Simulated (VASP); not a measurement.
Re (hcp) is relaxed at rising pressure, each step from the one before. Symmetry mostly holds the structure type, and other phases were not tried. The mesh follows the cell, and a change of mesh leaves a small step in the series.

```
CELL_PARAMETERS angstrom
      1.36913    -2.37140     0.00000
      1.36913     2.37140     0.00000
      0.00000     0.00000     4.43232
ATOMIC_POSITIONS crystal
  Re 0.33333 0.66667 0.25000
  Re 0.66667 0.33333 0.75000
```

These are LDA (Ceperley-Alder, Perdew-Zunger), VASP's LDA PAW potentials (set 64) (plane waves; VASP 6.6.1) values and carry that method's errors. Run with 500 eV cut-off, 15×15×8 Γ-centred mesh, first-order Methfessel-Paxton smearing of 0.10 eV, potentials Re.

Unless said otherwise, spin-orbit coupling is left out, though it shifts the bands of the heavy elements here.

```csv
P (GPa),V (Å³/atom),H − H(0) (eV/atom),space group,gap on the mesh (eV),k-mesh
0,14.39,0.000,P6_3/mmc,0.00,15×15×8
5,14.23,0.447,P6_3/mmc,0.00,15×15×8
10,14.07,0.888,P6_3/mmc,0.00,15×15×8
20,13.78,1.757,P6_3/mmc,0.00,15×15×8
30,13.50,2.607,P6_3/mmc,0.00,16×16×9
45,13.15,3.854,P6_3/mmc,0.00,16×16×9
```

Pressures at which the relaxation failed are left out.
